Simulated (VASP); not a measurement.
# SbAs in VASP: notebook

Runs on SbAs. Level: PBE+D3(BJ). Tasks: single point, molecular dynamics.

Everything below comes from runs of VASP 6.6.1. Logs are shortened: lines on timing, memory, paths and dates and some standing lists are left out, and cuts for length are marked.

**1. The cell of the first run**

The cell holds a disordered packing, 24 atoms: a = 8.839 Å, b = 8.700 Å, c = 9.071 Å, α = 89.67°, β = 89.93°, γ = 93.76°.

**2. Single point, PBE+D3(BJ)**

File INCAR:

```
  PREC = Accurate
  ENCUT = 400
  EDIFF = 1E-6
  ISMEAR = -1
  SIGMA = 0.05
  LREAL = Auto
  LASPH = T
  NELM = 120
  ALGO = Normal
  ISIF = 2
  LWAVE = F
  LCHARG = T
  GGA = PE
  IVDW = 12
  LELF = T
  LVHAR = T
  ISYM = -1
  NBANDS = 78
  GGA_COMPAT = F
```

File KPOINTS:

```
explicit points
1
Reciprocal
  0.25000000   0.25000000   0.25000000 1
```

File POSCAR:

```
SbAs
1.0
    8.8341740000     -0.2876190000      0.0060490000
   -0.2876190000      8.6955500000      0.0256770000
    0.0060490000      0.0256770000      9.0710170000
Sb As
12 12
Direct
    0.9438965128      0.1096818519      0.0177802631
    0.5958183866      0.6457173474      0.5591466547
    0.8091874149      0.9584455804      0.7496673436
    0.7255591257      0.8156339836      0.1002260341
    0.1179816847      0.2240326592      0.3364717365
    0.1203794596      0.8605411390      0.1555445999
    0.2843043214      0.8521016961      0.7023959748
    0.2834417689      0.5498290817      0.5094040171
    0.9599935952      0.4366978457      0.1565776922
    0.4436303332      0.2640955956      0.5905696459
    0.3103405301      0.1819376758      0.9410630734
    0.0399752374      0.9341637021      0.5329850742
    0.2875080649      0.4295051227      0.1480512561
    0.8850739833      0.4737890438      0.5888839924
    0.7247097320      0.2594617059      0.7036278328
    0.1304744665      0.3210159713      0.7325430029
    0.0140636244      0.6796411361      0.9315918803
    0.5558152544      0.6733946614      0.8719507547
    0.5749398752      0.5109381213      0.1027632106
    0.3729216616      0.0419919065      0.3797029562
    0.7341428463      0.3867944685      0.3785407357
    0.6063506942      0.2368425924      0.0052722619
    0.2447323618      0.5535414374      0.8665510527
    0.4587088264      0.8282148030      0.2621468132
```

Potentials or basis: VASP PAW PBE potentials, release 64 (Sb, As).

Started as:

```
$ cat potpaw_PBE.64/Sb/POTCAR potpaw_PBE.64/As/POTCAR > POTCAR
$ mpirun -np 1 vasp_std > vasp.out
```

OUTCAR:

```text
PREC = Accurate
   ENCUT = 400
   EDIFF = 1E-6
   ISMEAR = -1
   LREAL = Auto
   LASPH = T
   NELM = 120
   ISIF = 2
   GGA = PE
   IVDW = 12
   ISYM = -1
 IVDW          = 12

 ion  position               nearest neighbor table
   1  0.944  0.110  0.018-   3 2.98   6 3.02   9 3.11   4 3.19  22 3.25  11 3.33   5 3.40
   2  0.596  0.646  0.559-   8 2.87  18 2.87  14 3.06  21 3.11  10 3.51   7 3.63   3 3.65
   3  0.809  0.958  0.750-  15 2.80  12 2.85   1 2.98   4 3.47   2 3.65
   4  0.726  0.816  0.100-  24 2.79  18 2.80  19 2.89   1 3.19  17 3.26   3 3.47   6 3.52
   5  0.118  0.224  0.336-  13 2.82  20 2.86   9 2.89  12 3.12   1 3.40   8 3.49   6 3.57  10 3.69
[... 8 lines left out ...]
  11  0.310  0.182  0.941-  22 2.69  16 2.79  13 2.88   1 3.33  10 3.44   7 3.60   6 3.71
  12  0.040  0.934  0.533-   7 2.78   3 2.85   5 3.12  20 3.33   6 3.57
  13  0.288  0.430  0.148-  19 2.62  23 2.80   5 2.82  11 2.88   9 2.90
  14  0.885  0.474  0.589-  21 2.43  15 2.49   2 3.06
  15  0.725  0.259  0.704-  14 2.49  10 2.69   3 2.80
  16  0.130  0.321  0.733-  23 2.52  11 2.79   8 3.08  10 3.12
  17  0.014  0.680  0.932-  23 2.45   6 2.71   9 2.95   4 3.26
  18  0.556  0.673  0.872-  19 2.53   4 2.80   2 2.87  23 2.88   7 3.32
  19  0.575  0.511  0.103-  18 2.53  22 2.58  13 2.62   4 2.89
  20  0.373  0.042  0.380-  24 2.32  10 2.77   5 2.86  12 3.33   6 3.35
  21  0.734  0.387  0.379-  14 2.43   9 2.84   2 3.11  10 3.32
  22  0.606  0.237  0.005-  19 2.58  11 2.69   1 3.25
  23  0.245  0.554  0.867-  17 2.45  16 2.52  13 2.80  18 2.88   7 2.99   8 3.26
  24  0.459  0.828  0.262-  20 2.32   4 2.79   6 3.17

IMPORTANT INFORMATION: All symmetrisations will be switched off!
NOSYMM: (Re-)initialisation of all symmetry stuff for point group C_1.

----------------------------------------------------------------------------------------

                                     Primitive cell

  volume of cell :     696.0608

  direct lattice vectors                    reciprocal lattice vectors
     8.834174000 -0.287619000  0.006049000     0.113318874  0.003748455 -0.000086177
    -0.287619000  8.695550000  0.025677000     0.003748455  0.115126307 -0.000328384
     0.006049000  0.025677000  9.071017000    -0.000086177 -0.000328384  0.110242209

  length of vectors
     8.838856914  8.700343315  9.071055358     0.113380887  0.115187783  0.110242732

  position of ions in fractional coordinates (direct lattice)
     0.943896513  0.109681852  0.017780263
     0.595818387  0.645717347  0.559146655
     0.809187415  0.958445580  0.749667344
     0.725559126  0.815633984  0.100226034
     0.117981685  0.224032659  0.336471737
     0.120379460  0.860541139  0.155544600
[... 16 lines left out ...]
     0.244732362  0.553541437  0.866551053
     0.458708826  0.828214803  0.262146813

[... 64 lines left out ...]
   POTIM  = 0.5000    time-step for ionic-motion
   TEBEG  =    0.0;   TEEND  =   0.0 temperature during run
   PSTRESS=    0.0 pullay stress
   NELECT =     120.0000    total number of electrons
   NUPDOWN=      -1.0000    fix difference up-down
   EMIN   =  10.00;   EMAX   =-10.00  energy-range for DOS
   EFERMI =   0.00;   METHOD = LEGACY
   ISMEAR =    -1;   SIGMA  =   0.05  broadening in eV -4-tet -1-fermi 0-gaus
   EFERMI_NEDOS =   21; number of points for ismear=-14 and -15
   IALGO  =     38    algorithm
   IMIX   =      4    mixing-type and parameters
     AMIX     =   0.40;   BMIX     =  1.00
     AMIX_MAG =   1.60;   BMIX_MAG =  1.00
  volume/ion in A,a.u.               =      29.00       195.72
  Fermi-wavevector in a.u.,A,eV,Ry     =   0.911142  1.721809 11.295288  0.830180
  Thomas-Fermi vector in A             =   2.035387
   LORBIT       =      0    0 simple, 1 ext, 2 COOP (PROOUT), +10 PAW based schemes
   GGA     = PE    functional components
   LHFCALC =     F    Hartree Fock is set to
   AEXX    =    0.0000 exact exchange contribution
   IVDW    =    12    specifies the selected vdW correction
   LEPSILON=     F    determine dielectric tensor
   LRPA    =     F    only Hartree local field effects (RPA)
 non-spin polarized calculation
  energy-cutoff  :      400.00
  volume of cell :      696.06
 maximum number of plane-waves:     12630
 NGX is ok and might be reduce to    60
   NGX = 29   NGY = 29   NGZ = 29

 number of electron     119.9999996 magnetization

 Free energy of the ion-electron system (eV)
  ---------------------------------------------------
  ext. energy  EPLUGINS =         0.00000000
  ---------------------------------------------------
  free energy    TOTEN  =       -97.88103206 eV

  energy without entropy =      -97.75999610  energy(sigma->0) =      -97.82051408

 E-fermi :   5.0963     XC(G=0):  -9.1408

 val. band max:        5.0413907508   @ k =   0.2500   0.2500   0.2500
 cond. band min:       5.1487570670   @ k =   0.2500   0.2500   0.2500
 fundamental gap:      0.1073663162
 Fermi energy:         5.0963331644

 k-point     1 :       0.2500    0.2500    0.2500
  band No.  band energies     occupation
      1      -8.4116      2.00000
      2      -7.9518      2.00000
      3      -7.5699      2.00000
      4      -7.3467      2.00000
      5      -6.9418      2.00000
      6      -6.5686      2.00000
[... 64 lines left out ...]
     71       6.5461      0.00000
     72       6.7672      0.00000
 [bands above 72 left out]

------------------------ aborting loop because EDIFF is reached ----------------------------------------

 Edisp (eV)   -9.36467

 E8    (eV) :    -4.1577

  FORCE on cell =-STRESS in cart. coord.  units (eV):
  Direction    XX          YY          ZZ          XY          YZ          ZX
  --------------------------------------------------------------------------------------
  -------------------------------------------------------------------------------------
  Total      -5.83216    -6.94751    -9.13631    -4.67636    -2.65499     2.58331
  in kB     -13.42434   -15.99162   -21.02976   -10.76393    -6.11119     5.94622
  external pressure =      -16.82 kB  Pullay stress =        0.00 kB

 VOLUME and BASIS-vectors are now :
 -----------------------------------------------------------------------------
  energy-cutoff  :      400.00
  volume of cell :      696.06
      direct lattice vectors                 reciprocal lattice vectors
     8.834174000 -0.287619000  0.006049000     0.113318874  0.003748455 -0.000086177
    -0.287619000  8.695550000  0.025677000     0.003748455  0.115126307 -0.000328384
     0.006049000  0.025677000  9.071017000    -0.000086177 -0.000328384  0.110242209

 POSITION                                       TOTAL-FORCE (eV/Angst)
 -----------------------------------------------------------------------------------
      8.30711      0.68272      0.16981        -0.381621      0.153007     -0.329786
      5.08122      5.45786      5.09221         0.866458     -0.014252     -0.306980
      6.87737      8.12072      6.82975        -0.311261      0.141095     -0.114999
      6.17573      6.88627      0.93448        -0.094460      0.295536      0.360096
      0.97987      1.92279      3.05861         0.377948     -0.419331      0.973122
      0.81689      7.45225      1.43377         0.147218     -0.281425     -0.172994
[... 16 lines left out ...]
      2.00804      4.76521      7.87619         0.443151     -0.239303      0.567927
      3.81569      7.07658      2.40198         0.098551     -1.023625      0.109484
 -----------------------------------------------------------------------------------
    total drift:                               -0.009784     -0.014760     -0.016788

  FREE ENERGIE OF THE ION-ELECTRON SYSTEM (eV)
  ---------------------------------------------------
  free  energy   TOTEN  =      -107.2457064230 eV

  energy  without entropy=     -107.1246704672  energy(sigma->0) =     -107.18518845
```

Wall time 60 s (1 thread of AMD EPYC 9R45 (Zen 5), shared host); peak memory 0.45 GiB.

What came out:

```yaml
Free_energy: -107.2457 eV
Pressure: -1.7 GPa
Largest_force: 1.125 eV/Å
Dispersion_energy_per_atom: -0.390 eV
```

Forces on the atoms (eV/Å):
```
Sb  -0.382  0.153 -0.330
Sb   0.866 -0.014 -0.307
Sb  -0.311  0.141 -0.115
Sb  -0.094  0.296  0.360
Sb   0.378 -0.419  0.973
Sb   0.147 -0.281 -0.173
Sb   0.327  0.319 -0.185
Sb  -0.621 -0.047 -0.296
Sb  -0.695  0.433 -0.735
Sb  -0.241 -0.262 -0.272
Sb  -0.018 -0.478 -0.134
Sb  -0.110 -0.128 -0.345
As  -0.252  0.392 -0.213
As   0.263  0.560  0.440
As   0.106  0.112  0.828
As  -0.166 -0.254 -0.159
As  -0.256  0.468 -0.018
As   0.070  0.296  0.141
As   0.197 -0.551 -0.212
As  -0.137  0.509  0.610
As  -0.374  0.167 -0.261
As   0.762 -0.148 -0.274
As   0.443 -0.239  0.568
As   0.099 -1.024  0.109
```

Stress tensor (GPa, compression positive):
```
-1.34 -1.08  0.59
-1.08 -1.60 -0.61
 0.59 -0.61 -2.10
```

Levels at points of the mesh, in eV from the Fermi level:
```
           k point  band 58  band 59  band 60  band 61  band 62  band 63
(0.25, 0.25, 0.25)    -0.34    -0.23    -0.05     0.05     0.34     0.42
```

Caveat: the atoms stand as in a frame of molecular dynamics; spin-orbit coupling is left out, which moves the levels of the heavy elements.

[end of part 1 of 3]
